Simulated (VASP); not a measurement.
```
V3Si
1.0
    4.69251     0.00000     0.00000
    0.00000     4.69251     0.00000
    0.00000     0.00000     4.69251
V Si
6 2
Cartesian
  1.17313   0.00000   2.34626
  2.34626   1.17313   0.00000
  2.34626   3.51938   0.00000
  3.51938   0.00000   2.34626
  0.00000   2.34626   3.51938
  0.00000   2.34626   1.17313
  2.34626   2.34626   2.34626
  0.00000   0.00000   0.00000
```

All values below come from PBE GGA, VASP's PBE PAW potentials (set 64) (plane waves; VASP 6.6.1). Numerical set-up: 480 eV cut-off, 10×10×10 Γ-centred mesh, first-order Methfessel-Paxton smearing of 0.10 eV, potentials V_sv Si.

Each row applies one change to this cell, which was relaxed at other settings and keeps the small stress of the first row; at a fixed cut-off the stress holds a Pulay part, so it need not integrate to ΔE exactly. Stress is in GPa, positive when the cell is compressed.

```csv
change,ΔE (meV/atom),σxx,σyy,σzz,"largest shear component, with its sign (GPa)"
none,0.0,1.00,1.00,1.00,0.00
biaxial strain of -1.0 % in the xy plane with the ions relaxed,5.1,5.06,5.06,5.32,0.00
biaxial strain of +1.5 % in the xy plane with the ions relaxed,3.4,-4.70,-4.70,-4.13,0.00
biaxial strain of -1.5 % in the xy plane with the ions relaxed,10.2,7.47,7.47,7.21,0.00
biaxial strain of +2.0 % in the xy plane with the ions relaxed,7.6,-6.59,-6.59,-5.35,0.00
biaxial strain of -2.0 % in the xy plane with the ions relaxed,17.3,10.06,10.06,9.01,0.00
biaxial strain of +2.5 % in the xy plane with the ions relaxed,13.5,-8.44,-8.44,-6.45,0.00
biaxial strain of -2.5 % in the xy plane with the ions relaxed,26.6,12.85,12.85,10.77,0.00
biaxial strain of +3.0 % in the xy plane with the ions relaxed,20.9,-10.23,-10.23,-7.44,0.00
biaxial strain of -3.0 % in the xy plane with the ions relaxed,38.0,15.83,15.83,12.53,0.00
```

Failed runs are left out, and for metals the shear rows, which the mesh's noise covers.

The compound is V3Si in the A15 structure. The run is not spin-polarised, so no magnetic state was tried.
